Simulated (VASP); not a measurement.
# GdMg3 (Pm-3m) in VASP: single point with PBE

Aim: the single point of GdMg3 with PBE.

Everything below comes from runs of VASP 6.6.1. Logs are shortened: lines on timing, memory, paths and dates and some standing lists are left out, and cuts for length are marked.

## Step 1: The cell of the first run

Symmetry: Pm-3m, No. 221, cubic system. Conventional cell: a = 4.693 Å, b = 4.693 Å, c = 4.693 Å, α = 90.00°, β = 90.00°, γ = 90.00°. Within 4.4 Å of Gd (site symmetry m-3m) lie 12 Mg at 3.32 Å. Within 4.4 Å of Mg (site symmetry 4/mmm) lie 4 Gd at 3.32 Å and 8 Mg at 3.32 Å.

## Step 2: Single point, PBE, collinear spin, antiferromagnetic start (25.84 Å³/atom)

Contents of INCAR:

```
SYSTEM = GdMg3
ALGO = Normal
EDIFF = 1E-6
ENCUT = 600
GGA = PE
GGA_COMPAT = .FALSE.
ISIF = 2
ISMEAR = 0
ISPIN = 2
LASPH = .TRUE.
LCHARG = .FALSE.
LMAXMIX = 6
LORBIT = 11
LREAL = .FALSE.
LWAVE = .FALSE.
MAGMOM = 8.21 -8.21 0 0 0 0 0 0
NBANDS = 38
NELM = 200
PREC = Accurate
SIGMA = 0.05
```

Contents of KPOINTS:

```
k-points
0
G
  8 8 4
  0 0 0
```

Contents of POSCAR:

```
GdMg3
1.0
    4.6927417895      0.0000000000      4.6927417895
    0.0000000000      4.6927417895      4.6927417895
    0.0000000000      0.0000000000      9.3854835790
Gd Mg
2 6
Direct
    0.0000000000      0.0000000000      0.0000000000
    0.0000000000      0.0000000000      0.5000000000
    0.0000000000      0.5000000000      0.0000000000
    0.5000000000      0.5000000000      0.5000000000
    0.5000000000      0.0000000000      0.0000000000
    0.0000000000      0.5000000000      0.5000000000
    0.5000000000      0.5000000000      0.0000000000
    0.5000000000      0.0000000000      0.5000000000
```

Potentials or basis: VASP PAW PBE potentials, release 64 (Gd, Mg).

The run is started by

```sh
$ cat potpaw_PBE.64/Gd/POTCAR potpaw_PBE.64/Mg/POTCAR > POTCAR
$ mpirun -np 1 vasp_std > vasp.out
```

OUTCAR:

```text
SYSTEM = GdMg3
   EDIFF = 1E-6
   ENCUT = 600
   GGA = PE
   ISIF = 2
   ISMEAR = 0
   ISPIN = 2
   LASPH = .TRUE.
   LORBIT = 11
   LREAL = .FALSE.
   NELM = 200
   PREC = Accurate

 ion  position               nearest neighbor table
   1  0.000  0.000  0.000-   3 3.32   5 3.32   4 3.32   6 3.32   8 3.32   3 3.32   6 3.32   7 3.32
                             5 3.32   7 3.32   8 3.32   4 3.32
   2  0.000  0.000  0.500-   6 3.32   8 3.32   3 3.32   5 3.32   7 3.32   3 3.32   4 3.32   6 3.32
                             4 3.32   5 3.32   8 3.32   7 3.32
   3  0.000  0.500  0.000-   1 3.32   7 3.32   2 3.32   4 3.32   8 3.32   1 3.32   2 3.32   5 3.32
                             4 3.32   5 3.32   7 3.32   8 3.32
   4  0.500  0.500  0.500-   6 3.32   8 3.32   1 3.32   3 3.32   5 3.32   2 3.32   5 3.32   8 3.32
                             2 3.32   3 3.32   6 3.32   1 3.32
   5  0.500  0.000  0.000-   1 3.32   7 3.32   2 3.32   4 3.32   6 3.32   3 3.32   4 3.32   7 3.32
                             1 3.32   2 3.32   3 3.32   6 3.32
   6  0.000  0.500  0.500-   2 3.32   4 3.32   1 3.32   5 3.32   7 3.32   1 3.32   2 3.32   8 3.32
                             4 3.32   7 3.32   8 3.32   5 3.32
   7  0.500  0.500  0.000-   3 3.32   5 3.32   2 3.32   6 3.32   8 3.32   1 3.32   5 3.32   8 3.32
                             1 3.32   3 3.32   6 3.32   2 3.32
   8  0.500  0.000  0.500-   2 3.32   4 3.32   1 3.32   3 3.32   7 3.32   4 3.32   6 3.32   7 3.32
                             1 3.32   2 3.32   6 3.32   3 3.32

  LATTYP: Found a face centered cubic cell.
 ALAT       =     9.3854835790

  Lattice vectors:

 A1 = (   4.6927417895,  -4.6927417895,   0.0000000000)
 A2 = (   4.6927417895,   0.0000000000,   4.6927417895)
 A3 = (   0.0000000000,  -4.6927417895,   4.6927417895)

Analysis of symmetry for initial positions (statically):
=====================================================================
 Subroutine PRICEL returns following result:

  LATTYP: Found a simple cubic cell.
 ALAT       =     4.6927417895
[... 12 lines left out ...]
 Subroutine GETGRP returns: Found 48 space group operations
 (whereof 48 operations were pure point group operations)
 out of a pool of 48 trial point group operations.

The static configuration has the point symmetry O_h .

Analysis of symmetry for dynamics (positions and initial velocities):
=====================================================================
 Subroutine PRICEL returns following result:

  LATTYP: Found a simple cubic cell.
 ALAT       =     4.6927417895
[... 12 lines left out ...]
 Subroutine GETGRP returns: Found 48 space group operations
 (whereof 48 operations were pure point group operations)
 out of a pool of 48 trial point group operations.

The dynamic configuration has the point symmetry O_h .

Analysis of structural, dynamic, and magnetic symmetry:
=====================================================================
 Subroutine PRICEL returns following result:

  LATTYP: Found a simple cubic cell.
 ALAT       =     4.6927417895
[... 12 lines left out ...]
 Subroutine GETGRP returns: Found 48 space group operations
 (whereof 48 operations were pure point group operations)
 out of a pool of 48 trial point group operations.

The overall configuration has the point symmetry O_h .

 Subroutine INISYM returns: Found 48 space group operations
 (whereof 48 operations are pure point group operations),
 and found     2 'primitive' translations

----------------------------------------------------------------------------------------

                                     Primitive cell

  volume of cell :     103.3427

  direct lattice vectors                    reciprocal lattice vectors
     0.000000000 -4.692741790  0.000000000     0.000000000 -0.213095040  0.000000000
     4.692741790  0.000000000  0.000000000     0.213095040  0.000000000  0.000000000
     0.000000000  0.000000000  4.692741790     0.000000000  0.000000000  0.213095040

  length of vectors
     4.692741790  4.692741790  4.692741790     0.213095040  0.213095040  0.213095040

  position of ions in fractional coordinates (direct lattice)
     0.000000000  0.000000000  0.000000000
     0.500000000  0.000000000  0.500000000
     0.500000000  0.500000000  0.000000000
[... 64 lines left out ...]
 SYSTEM =  GdMg3
   PREC   = accura    normal or accurate (medium, high low for compatibility)
   ISTART =      0    job   : 0-new  1-cont  2-samecut
   ICHARG =      2    charge: 1-file 2-atom 10-const
   ISPIN  =      2    spin polarized calculation?
   LNONCOLLINEAR =      F non collinear calculations
   LSORBIT =      F    spin-orbit coupling
   LASPH  =      T    aspherical Exc in radial PAW
   ENCUT  =  600.0 eV  44.10 Ry    6.64 a.u.  13.25 13.25 18.75*2*pi/ulx,y,z
   NELM   =    200;   NELMIN=  2; NELMDL= -5     # of ELM steps
   EDIFF  = 0.1E-05   stopping-criterion for ELM
   LREAL  =      F    real-space projection
   EDIFFG = 0.1E-04   stopping-criterion for IOM
   NSW    =      0    number of steps for IOM
   IBRION =     -1    ionic relax: 0-MD 1-quasi-New 2-CG
   NFREE  =      0    steps in history (QN), initial steepest desc. (CG)
   ISIF   =      2    stress and relaxation
   ISYM   =      2    0-nonsym 1-usesym 2-fastsym
   POTIM  = 0.5000    time-step for ionic-motion
   TEBEG  =    0.0;   TEEND  =   0.0 temperature during run
   PSTRESS=    0.0 pullay stress
   NELECT =      48.0000    total number of electrons
   NUPDOWN=      -1.0000    fix difference up-down
   EMIN   =  10.00;   EMAX   =-10.00  energy-range for DOS
   EFERMI =   0.00;   METHOD = LEGACY
   ISMEAR =     0;   SIGMA  =   0.05  broadening in eV -4-tet -1-fermi 0-gaus
   EFERMI_NEDOS =   21; number of points for ismear=-14 and -15
   IALGO  =     38    algorithm
   IMIX   =      4    mixing-type and parameters
     AMIX     =   0.40;   BMIX     =  1.00
     AMIX_MAG =   1.60;   BMIX_MAG =  1.00
  volume/ion in A,a.u.               =      25.84       174.35
  Fermi-wavevector in a.u.,A,eV,Ry     =   1.006279  1.901592 13.777236  1.012598
  Thomas-Fermi vector in A             =   2.139012
   LORBIT       =     11    0 simple, 1 ext, 2 COOP (PROOUT), +10 PAW based schemes
   GGA     = PE    functional components
   LHFCALC =     F    Hartree Fock is set to
   AEXX    =    0.0000 exact exchange contribution
   IVDW    =     0    specifies the selected vdW correction
   LEPSILON=     F    determine dielectric tensor
   LRPA    =     F    only Hartree local field effects (RPA)
 spin polarized calculation
 Gauss-broadening in eV      SIGMA  =   0.05
  energy-cutoff  :      600.00
  volume of cell :      206.69
 maximum number of plane-waves:      6934
 NGX is ok and might be reduce to    54
   NGX = 27   NGY = 27   NGZ = 37

 number of electron      47.9999996 magnetization      -0.0000000

 number of electron      47.9999996 magnetization       0.0000000

 Free energy of the ion-electron system (eV)
  ---------------------------------------------------
  ext. energy  EPLUGINS =         0.00000000
  ---------------------------------------------------
  free energy    TOTEN  =       -33.10063692 eV

  energy without entropy =      -33.08713720  energy(sigma->0) =      -33.09388706

 E-fermi :   2.2671     XC(G=0):  -8.8991

 val. band max:        2.2606407838   @ k =   0.5000   0.1250   0.0000
 cond. band min:       2.2736349451   @ k =   0.3750   0.3750   0.2500
 fundamental gap:      0.0129941614
 Fermi energy:         2.2670982200

 spin component 1

 k-point     1 :       0.0000    0.0000    0.0000
  band No.  band energies     occupation
      1     -42.8657      1.00000
      2     -39.5380      1.00000
      3     -20.2524      1.00000
      4     -20.2524      1.00000
      5     -20.2524      1.00000
      6     -17.7937      1.00000
[... 730 lines left out ...]
     35       4.4720      0.00000
     36       5.0438      0.00000
 Fermi energy:         2.2670982200

 spin component 2

 k-point     1 :       0.0000    0.0000    0.0000
  band No.  band energies     occupation
      1     -42.8657      1.00000
      2     -39.5380      1.00000
      3     -20.2524      1.00000
      4     -20.2524      1.00000
      5     -20.2524      1.00000
      6     -17.7937      1.00000
[... 730 lines left out ...]
     35       4.4720      0.00000
     36       5.0438      0.00000
 [bands above 36 left out]

------------------------ aborting loop because EDIFF is reached ----------------------------------------

  FORCE on cell =-STRESS in cart. coord.  units (eV):
  Direction    XX          YY          ZZ          XY          YZ          ZX
  --------------------------------------------------------------------------------------
  -------------------------------------------------------------------------------------
  Total       -0.0407665     -0.0407665     -0.0407665      0.0000000      0.0000000      0.0000000
  in kB       -0.3160126     -0.3160126     -0.3160126      0.0000000      0.0000000      0.0000000
  external PRESSURE =      -0.3160126 kB  Pullay stress =       0.0000000 kB

 VOLUME and BASIS-vectors are now :
 -----------------------------------------------------------------------------
  energy-cutoff  :      600.00
  volume of cell :      206.69
      direct lattice vectors                 reciprocal lattice vectors
     4.692741790  0.000000000  4.692741790     0.213095040  0.000000000  0.000000000
     0.000000000  4.692741790  4.692741790     0.000000000  0.213095040  0.000000000
     0.000000000  0.000000000  9.385483579    -0.106547520 -0.106547520  0.106547520

 POSITION                                       TOTAL-FORCE (eV/Angst)
 -----------------------------------------------------------------------------------
      0.00000      0.00000      0.00000        -0.000000      0.000000      0.000000
      0.00000      0.00000      4.69274        -0.000000      0.000000     -0.000000
      0.00000      2.34637      2.34637         0.000000      0.000000     -0.000000
      2.34637      2.34637      9.38548        -0.000000     -0.000000      0.000000
      2.34637      0.00000      2.34637        -0.000000      0.000000     -0.000000
      0.00000      2.34637      7.03911        -0.000000     -0.000000     -0.000000
      2.34637      2.34637      4.69274         0.000000     -0.000000      0.000000
      2.34637      0.00000      7.03911         0.000000      0.000000     -0.000000
 -----------------------------------------------------------------------------------
    total drift:                                0.000000     -0.000000      0.000000

  FREE ENERGIE OF THE ION-ELECTRON SYSTEM (eV)
  ---------------------------------------------------
  free  energy   TOTEN  =       -33.1006369190 eV

  energy  without entropy=      -33.0871371952  energy(sigma->0) =      -33.09388706

 total charge

# of ion       s       p       d       f       tot
--------------------------------------------------
    1        2.039   5.587   0.602   6.964  15.191
    2        2.039   5.587   0.602   6.964  15.191
    3        0.227   0.119   0.010   0.000   0.356
    4        0.227   0.119   0.010   0.000   0.356
    5        0.227   0.119   0.010   0.000   0.356
    6        0.227   0.119   0.010   0.000   0.356
    7        0.227   0.119   0.010   0.000   0.356
    8        0.227   0.119   0.010   0.000   0.356
--------------------------------------------------
tot          5.440  11.890   1.264  13.928  32.522

 magnetization (x)

# of ion       s       p       d       f       tot
--------------------------------------------------
    1        0.006  -0.061   0.341   6.835   7.120
    2       -0.006   0.061  -0.341  -6.835  -7.120
    3        0.000   0.000   0.000   0.000   0.000
    4        0.000   0.000   0.000   0.000   0.000
    5        0.000   0.000   0.000   0.000   0.000
    6        0.000   0.000   0.000   0.000   0.000
    7        0.000   0.000   0.000   0.000   0.000
    8        0.000   0.000   0.000   0.000   0.000
--------------------------------------------------
tot          0.000   0.000   0.000   0.000   0.000
```

Wall time 58 min (1 thread of Intel Xeon 8259CL, shared host); peak memory 0.91 GiB.

Results:

```yaml
Free_energy: -33.1006 eV
Pressure: 0.0 GPa
Band_gap_on_the_k_mesh: zero (filled and empty bands overlap)
Net_moment: 0.00 μB per cell
Site_moments: Gd +7.12, -7.12; Mg +0.00 μB
Valence_electrons_inside_the_program's_atomic_spheres: Gd 15.19; Mg 0.36
```

Levels at points of the mesh, in eV from the Fermi level:
Spin up:
| k point | band 20 | band 21 | band 22 | band 23 | band 24 | band 25 | band 26 | band 27 | band 28 | band 29 |
| --- | --- | --- | --- | --- | --- | --- | --- | --- | --- | --- |
| (0.00, 0.00, 0.00) | -1.23 | -0.77 | -0.77 | -0.27 | -0.27 | -0.27 | 0.59 | 0.59 | 0.59 | 0.65 |
| (0.50, 0.00, 0.00) | -2.12 | -1.99 | -0.15 | -0.03 | -0.03 | 0.61 | 0.63 | 0.64 | 0.64 | 0.65 |
| (0.00, 0.00, 0.50) | -1.47 | -1.47 | -1.47 | -0.89 | 0.07 | 0.07 | 0.63 | 0.65 | 0.65 | 0.65 |
Spin down:
| k point | band 22 | band 23 | band 24 | band 25 | band 26 | band 27 |
| --- | --- | --- | --- | --- | --- | --- |
| (0.00, 0.00, 0.00) | -0.77 | -0.27 | -0.27 | -0.27 | 0.59 | 0.59 |
| (0.50, 0.00, 0.00) | -0.15 | -0.03 | -0.03 | 0.61 | 0.63 | 0.64 |
| (0.00, 0.00, 0.50) | -1.47 | -0.89 | 0.07 | 0.07 | 0.63 | 0.65 |

Caveat: spin-orbit coupling is left out, which moves the levels of the heavy elements; semilocal functionals describe open f shells poorly, which spoils levels, moments and volumes.
